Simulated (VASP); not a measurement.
# Calculated records

```
2H-MoS2 3 layers, 2H (AA') in VASP
1.0
     3.12190    0.00000    0.00000
    -1.56095    2.70364    0.00000
     0.00000    0.00000   33.78779
S Mo
6 3
Direct
  0.33333 0.66667 0.27493
  0.33333 0.66667 0.36713
  0.00000 0.00000 0.45387
  0.00000 0.00000 0.54613
  0.33333 0.66667 0.63287
  0.33333 0.66667 0.72507
  0.00000 0.00000 0.32098
  0.33333 0.66667 0.50000
  0.00000 0.00000 0.67902
# method: LDA, no spin polarisation; plane waves and PAW (S, Mo) (and 1 further level or step)
# program: VASP 6.6.1
# settings of one run: PAW datasets (S, Mo), PAW release LDA 64, 12×12×1 k-mesh, ENCUT 400 eV, ISMEAR -1, SIGMA 0.05 eV
# notes: Values taken over the cell’s volume include its vacuum. Semilocal band edges put the ionisation potential too low and the gap too small.
# ionisation potential of the clean slab: 5.54 eV
# polarisability per area of the slab or monolayer: 1.24 Å
```

Wall times in the study that this comes from, which may hold more runs than are used here (VASP, LDA, MoS2, 9 atoms, k-mesh 12×12×1), all on 4 MPI ranks of Intel Xeon Platinum 8488C (Sapphire Rapids), shared host:

| run | cutoff | runs | wall time |
| --- | --- | --- | --- |
| cell relaxation | 400 eV | 1 | 8.8 min |
| SCF and DOS | 340 eV | 1 | 51 s |
| SCF | 340 eV | 2 | 39 to 46 s each |

[Lines on the potential files, build, host, timing and source positions are cut from VASP's logs without a mark.]

[Logs are printed without paths, hosts, clocks, repeated set-up lines and the standing remarks that a program may print on its own settings, such as how far it seeks lower states.]

[Hosts, paths, dates, database ids (printed as entryN), source tags and the programs' standing remarks are cut or masked in the printed files.]

[Runs that stopped without an error message from VASP are left out.]

[In band tables of VASP the shares of atoms and orbitals are scaled to a sum of 1 inside the atoms' spheres.]
